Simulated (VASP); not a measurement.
**CrB (relaxed from the CsCl type structure, space group Pm-3m): computed properties**

Computed with PBEsol GGA, VASP's PBE PAW potentials (set 64) (plane waves; VASP).

For CrB, the space group is Pm-3m (221), the cell comes out as a = b = c = 2.548 Å, α = β = γ = 90.00° and the volume per atom is 8.27 Å³/atom. The band gap (over mesh and band path) is none (metal, semimetal or under 0.01 eV) and the density comes out as 6.30 g/cm³.

```cif
data_BCr
_chemical_formula_sum 'Cr1 B1'
_space_group_name_H-M_alt 'P 1'
_space_group_IT_number 1
_cell_length_a 2.54834
_cell_length_b 2.54834
_cell_length_c 2.54834
_cell_angle_alpha 90.000
_cell_angle_beta 90.000
_cell_angle_gamma 90.000
loop_
_space_group_symop_operation_xyz
  'x, y, z'
loop_
_atom_site_label
_atom_site_type_symbol
_atom_site_fract_x
_atom_site_fract_y
_atom_site_fract_z
_atom_site_occupancy
Cr1 Cr 0.00000 0.00000 0.00000 1
B1 B 0.50000 0.50000 0.50000 1
```

The structure was generated: CrB was put into the CsCl type type (Pm-3m), which need not be its known phase. It was relaxed first, which changed the volume by -32 %. Symmetry was kept, so distortions that lower it aren't found.
